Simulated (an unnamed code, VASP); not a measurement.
# Cross-check of Ru (generalised stacking fault on (001) of Ru (basal plane)) between VASP and the unnamed code, part 2 of 2

Wanted: the spread between two codes on one cell, functional and k mesh. The cell is taken from a series of runs on this material, whose earlier steps may have relaxed, scaled, displaced or heated it; both programs get it as it stands.

VASP 6.6.1 and the unnamed code.

So far. Step 2 (VASP: single point, r2SCAN): The run ends at a pressure of -1.67 GPa, with forces up to 0.17 eV/Å.

## (3) the unnamed code: single point, r2SCAN

Level of this step: the unnamed code beside VASP: Kohn-Sham DFT, plane waves, r2SCAN (unnamed code).

The unnamed code runs on its default PAW (the set named soft_2) files.

The same cell, functional, mesh and smearing now go to the unnamed code, which takes its cutoff from its data sets.

The input, input.yaml:

```yaml
crystal:
  lattice:
    - [2.715, 0.0, 0.0]
    - [-1.3575, 2.35126, 0.0]
    - [0.8145, -0.47025, 25.68]
  atoms:
    - { symbol: Ru, position: [0.27715, 0.72285, 0.28089] }
    - { symbol: Ru, position: [0.92739, 0.07261, 0.363] }
    - { symbol: Ru, position: [0.24422, 0.75578, 0.44553] }
    - { symbol: Ru, position: [0.89421, 0.10579, 0.52896] }
    - { symbol: Ru, position: [0.21096, 0.78904, 0.61188] }
    - { symbol: Ru, position: [0.86104, 0.13896, 0.69479] }
    - { symbol: Ru, position: [0.17775, 0.82225, 0.77795] }
    - { symbol: Ru, position: [0.82782, 0.17218, 0.86086] }
    - { symbol: Ru, position: [0.14457, 0.85543, 0.94378] }
    - { symbol: Ru, position: [0.79457, 0.20543, 0.02721] }
    - { symbol: Ru, position: [0.1114, 0.8886, 0.10974] }
    - { symbol: Ru, position: [0.76164, 0.23836, 0.19185] }
kpoints:
  mp_grid: { grid: [11, 11, 1] }
hamiltonian:
  xc: r2scan
scf:
  occupations: { method: fermi_dirac, width: 0.1 }
output:
  forces: true
```

The run is started by

```
$ dft run input.yaml --threads 6 --pin off --max-ram 102400MiB --backend cuda --events-out ev --progress --plain --runs-dir out
```

Numbers of over 12 decimals in the logs are rounded to 6 here.

Log:

```text
Warning: the atoms were moved onto the symmetric positions of the space group found under crystal.symmetry.tolerance 1.0e-5 (fractional; no operation is sought that the atoms, as they stand in a round, miss by more than twice it, and no atom is moved by as much as it), and the run uses the moved positions. Before a round's move an operation carried an atom to 3.14e-5 Å from where it should land, the largest such dist [...]
Engine: dft, x86_64-unknown-linux-gnu
Pseudopotentials: kind: paw
Pseudopotential: Ru, paw, valence charge 16, recommended cutoff 500 eV (meta_gga), Ru.paw
Functional definition: r2SCAN
  parameter k0 = 0.174
  parameter k1 = 0.065
  parameter a1 = 4.9479
  exchange = r2scan_x(k0 = k0, k1 = k1, a1 = a1)
  correlation = r2scan_c
device memory: the entry about to start is reckoned to put 6.9 GiB on a device that reports 65.2 GiB free
GPU FFT provider: cuFFT
GPU libraries: cuBLAS 13.8.2, cuFFT 12.4.0, cuSOLVER 12.3.4
Crystal: 12 atoms, lattice volume = 163.933 Å³
Basis set: ecut = 500 eV, 4075 PW (Γ), exchange–correlation on 80×80×768 points (64 copies of the dense FFT grid, shifted against one another)
Bands: 116, of which v1, the nominal top of the filled ones, is band 96 counted from 1 (95 counted from 0)
Symmetry: 4 space group operations
Space group: C2/m (ITA 12), of the structure as read, at distance tolerance 5.5e-5 Å
k-points: 36 of 121
Non-local potential: Ru, projectors of the file, l = 0: 3, l = 1: 2, l = 2: 2, l = 3: 1
PAW form: soft (Blöchl's): semilocal exchange-correlation on the pseudo side does not see the compensation charge
PAW frozen core: Ru, regenerated for the run's functional (the file was generated under x = pbe(κ = 0.804, μ = 0.219515), c = pbe(β = 0.066725))
PAW one-centre angular grid: Ru, 590 points (default); XC on 160 Gauss nodes
Initial density: superposition of atomic densities (neutral atoms: chi_scale 0, normalization atom), corrected by the library's trained network
Initial wavefunctions: pseudopotential atomic-orbital guess
GPU buffer pool allocated for 76800 grid points (all kernels)
GPU transforms: local potential and band sums: pruned to the plane-wave sphere, on 20×20×192
Functional: x = r2scan, c = r2scan; τ floored in thin density (d = 2e-4 eV/Å³)
SCF iter   1: F=—  HF=-70688.072827 eV  |F-HF|=—  |Δ(HF+E_count)|=         —  Δρ=1.25e-2  dr2=1.77e0  dr2_τ=9.02e-2  ethr=1.77e-3  ⟨swp⟩=5.0  Hψ=13042  notcnv=0  defer=9
preconditioner: auto → Kerker (q_TF=auto, 2.801 Å⁻¹)  [metal: Δε(μ)=0.020 eV  Ē_g=5.273 eV  σ=0.100 eV  W_gap=0.05  n_scr=64 (ndim 8)  ℏωp=28.4 eV  f_vac=0.000  D(μ)=10.03/eV (n_scr^D=122)]
SCF iter   2: F=—  HF=-70688.193389 eV  |F-HF|=—  |Δ(HF+E_count)|=   1.21e-1  Δρ=7.97e-3  dr2=3.38e-1  dr2_τ=1.52e-2  ethr=9.21e-4  ⟨swp⟩=1.6  Hψ=4926  notcnv=0  defer=19
SCF iter   3: F=—  HF=-70688.199901 eV  |F-HF|=—  |Δ(HF+E_count)|=   6.51e-3  Δρ=4.40e-3  dr2=1.21e-1  dr2_τ=2.83e-3  ethr=1.76e-4  ⟨swp⟩=1.0  Hψ=4158  notcnv=0  defer=19
SCF iter   4: F=—  HF=-70688.206245 eV  |F-HF|=—  |Δ(HF+E_count)|=   6.34e-3  Δρ=2.17e-3  dr2=4.77e-2  dr2_τ=6.32e-4  ethr=6.31e-5  ⟨swp⟩=1.0  Hψ=4157  notcnv=0  defer=19
SCF iter   5: F=—  HF=-70688.208358 eV  |F-HF|=—  |Δ(HF+E_count)|=   2.11e-3  Δρ=7.61e-4  dr2=6.42e-3  dr2_τ=1.47e-4  ethr=2.48e-5  ⟨swp⟩=1.0  Hψ=4157  notcnv=0  defer=19
SCF iter   6: F=—  HF=-70688.209016 eV  |F-HF|=—  |Δ(HF+E_count)|=   6.57e-4  Δρ=2.20e-4  dr2=8.56e-4  dr2_τ=1.87e-5  ethr=3.34e-6  ⟨swp⟩=1.0  Hψ=4157  notcnv=0  defer=19
SCF iter   7: F=—  HF=-70688.207436 eV  |F-HF|=—  |Δ(HF+E_count)|=   1.58e-3  Δρ=1.06e-4  dr2=1.49e-4  dr2_τ=1.84e-6  ethr=4.46e-7  ⟨swp⟩=1.5  Hψ=4180  notcnv=0  defer=19
SCF iter   8: F=—  HF=-70688.207445 eV  |F-HF|=—  |Δ(HF+E_count)|=   9.25e-6  Δρ=4.88e-5  dr2=1.15e-5  dr2_τ=7.11e-7  ethr=7.74e-8  ⟨swp⟩=2.0  Hψ=4480  notcnv=0  defer=19
SCF iter   9: F=—  HF=-70688.207913 eV  |F-HF|=—  |Δ(HF+E_count)|=   4.69e-4  Δρ=2.46e-5  dr2=2.48e-6  dr2_τ=1.87e-7  ethr=6.01e-9  ⟨swp⟩=1.8  Hψ=4407  notcnv=0  defer=19
SCF iter  10: F=—  HF=-70688.207914 eV  |F-HF|=—  |Δ(HF+E_count)|=   2.32e-7  Δρ=1.22e-5  dr2=7.98e-7  dr2_τ=2.40e-8  ethr=1.29e-9  ⟨swp⟩=1.6  Hψ=4181  notcnv=0  defer=19
SCF iter  11: F=—  HF=-70688.207914 eV  |F-HF|=—  |Δ(HF+E_count)|=   1.95e-7  Δρ=7.56e-6  dr2=1.18e-6  dr2_τ=1.71e-8  ethr=4.16e-10  ⟨swp⟩=2.0  Hψ=5960  notcnv=0  defer=19
SCF iter  12: F=-70688.207914 eV  HF=-70688.207914 eV  |F-HF|=6.42e-8  |Δ(HF+E_count)|=   8.06e-9  Δρ=1.99e-6  dr2=6.92e-8  dr2_τ=1.88e-9  ethr=5.21e-11  ⟨swp⟩=3.0  Hψ=15306  notcnv=0
SCF 1 converged in 12 iterations: F = -70688.207914 eV  dr2 = 6.92e-8
  greatest PAW one-centre occupation: 0.996 electrons in one spin orbital (limit 2), on the Ru atom at site 11 (counted from 0), in its partial waves of l = 1
SCF converged after 12 iterations
Free energy (F): -70688.207914 eV
Harris-Foulkes:  -70688.207914 eV  (|F-HF|=6.42e-8)
Internal energy: -70687.879681 eV  (E = F + TS)
E sigma→0 (E₀):  -70688.043797 eV
Entropy (-TS):   -0.328233 eV (-27.353 meV/atom)
Fermi energy:    23.193608 eV
--- Per-component energies (eV) ---
  E_band       = -858.687456
  E_kinetic    = 6167.040740
  E_local      = -15219.597949  (includes V_loc(G=0)·N_el)
  E_nonlocal   = 4114.099104
  E_hartree    = 4897.948804
  E_xc         = -2209.795841
  E_vxc        = -3201.408321  (∫ρ·V_xc dr)
  E_paw        = -41746.305564  (= ΣΔE_a)
  E_vpaw       = -2740.062170  (= ΣTr[D̂ρ^β])
  E_aug_tail   = 0.001164  (compensation charges beyond the density's cutoff)
  E_vtau       = 225.342003  (kinetic-family band-sum trace: ∫τ·v_τ [+ j·A + Jᵃ·Aᵃ] dr)
  E_ewald      = -26687.538672
  E_core_change = -3.731467  (= ΣΔE_core)
  E_smearing   = -0.328233  (= −TS)
  E_closure    = -0.000000  (closes the sum)
  Σ components = -70688.207914   (vs F -70688.207914, Δ=0.00e0)
--- Forces (eV/Å), atoms counted from 1 ---
  atom   1  Ru    -0.00731050     0.00422072     0.08478407
  atom   2  Ru     0.14801661    -0.08545743    -0.02192294
  atom   3  Ru    -0.00241319     0.00139325    -0.02212263
  atom   4  Ru    -0.03604404     0.02081004     0.00974447
  atom   5  Ru     0.01838167    -0.01061266     0.01309185
  atom   6  Ru    -0.03360900     0.01940416     0.00181164
  atom   7  Ru     0.03360900    -0.01940416    -0.00181164
  atom   8  Ru    -0.01838167     0.01061266    -0.01309185
  atom   9  Ru     0.03604404    -0.02081004    -0.00974447
  atom  10  Ru     0.00241319    -0.00139325     0.02212263
  atom  11  Ru    -0.14801661     0.08545743     0.02192294
  atom  12  Ru     0.00731050    -0.00422072    -0.08478407
  max |Σ_I F_I| component: 3.47e-17 eV/Å
```

The job ended after 2.9 s (1 × NVIDIA H100 80GB HBM3 with 6 threads of AMD EPYC 7R13 (Zen 3), shared host; peak memory 1 GiB).

In the SCF lines HF is the Harris–Foulkes energy and dr2 the Hartree energy of the density residual, in eV; the loop may stop once dr2 is under the threshold and the program's other checks hold. Hψ counts applications of the Hamiltonian.

## (4) Comparison

Known differences besides the potentials themselves: VASP keeps PBE cores, the unnamed code makes them for the functional; the data sets hold 192 valence electrons in the unnamed code (on its default PAW (the set named soft_2) files) and 168 in VASP; the cutoff is 500 eV in the unnamed code and 440 eV in VASP. Total energies have different zeros and are not compared.

Forces on 8 of the 12 atoms, those with the largest forces and the largest differences (eV/Å; atoms numbered as in POSCAR):

```csv
atom,"unnamed code x, y, z","VASP x, y, z"
Ru1,"-0.007, 0.004, 0.085","-0.005, 0.003, 0.054"
Ru2,"0.148, -0.085, -0.022","0.147, -0.085, -0.019"
Ru4,"-0.036, 0.021, 0.010","-0.036, 0.021, 0.006"
Ru7,"0.034, -0.019, -0.002","0.034, -0.020, -0.003"
Ru9,"0.036, -0.021, -0.010","0.036, -0.021, -0.006"
Ru10,"0.002, -0.001, 0.022","0.002, -0.001, 0.016"
Ru11,"-0.148, 0.085, 0.022","-0.147, 0.085, 0.019"
Ru12,"0.007, -0.004, -0.085","0.005, -0.003, -0.054"
```

The forces differ by 7.4 meV/Å r.m.s., which is 16.5 % of the r.m.s. force of 0.045 eV/Å (both taken over all components).

## (5) Results

```
r.m.s. force difference (single point, r2SCAN) : 7.4 meV/Å
```

What this shows: The r.m.s. force difference is 7.4 meV/Å (single point, r2SCAN), within the 12 meV/Å picked in this series as the mark of a large difference. The data sets hold unlike numbers of valence electrons (192 in the unnamed code and 168 in VASP), so part of the differences may come from the potentials. Such differences can come from data sets, numerical settings and the points named under the comparisons, not from the functional's error against experiment.

[Lines on the potential files, build, host, timing and source positions are cut from VASP's logs without a mark.]

[Logs are printed without paths, hosts, clocks, repeated set-up lines and the standing remarks that a program may print on its own settings, such as how far it seeks lower states.]

[Hosts, paths, dates, database ids (printed as entryN), source tags and the programs' standing remarks are cut or masked in the printed files.]

[VASP runs that did not converge can be left out without a line of their own.]
